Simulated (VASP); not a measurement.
The cell holds one NaH (rock salt) (100) slab, with vacuum along c, ions free to move until forces fall under 0.03 eV/Å, no reconstruction beyond this cell, dipole correction on. Ionisation potential and electron affinity count from the cell's own band edges, surface states included.

Consider the following.

```yaml
crystal:
  lattice:
    - [3.41286, 0.00000, 0.00000]
    - [0.00000, 3.41286, 0.00000]
    - [0.00000, 0.00000, 24.48864]
  atoms:
    - { symbol: Na, position: [0.00000, 0.50000, 0.35257] }
    - { symbol: Na, position: [0.50000, 0.00000, 0.45065] }
    - { symbol: Na, position: [0.00000, 0.50000, 0.54935] }
    - { symbol: Na, position: [0.50000, 0.00000, 0.64743] }
    - { symbol: H, position: [0.00000, 0.50000, 0.45067] }
    - { symbol: H, position: [0.50000, 0.00000, 0.35183] }
    - { symbol: H, position: [0.00000, 0.50000, 0.64817] }
    - { symbol: H, position: [0.50000, 0.00000, 0.54933] }
```

Level of theory: PBE GGA, VASP's PBE PAW potentials (set 64) (plane waves; VASP 6.6.1). Numerical set-up: 400 eV cut-off, 6×6×1 Γ-centred mesh, Gaussian smearing of 0.050 eV, potentials Na_pv H.

Slab and bulk use different k-meshes, so the surface energy is good to a few per cent at best.

- surface energy = 13 meV/Å^2
- ionisation potential = 4.19 eV
- electron affinity = 0.94 eV

The cell is a thin slab with vacuum, built from NaH (rock salt): (100) face.
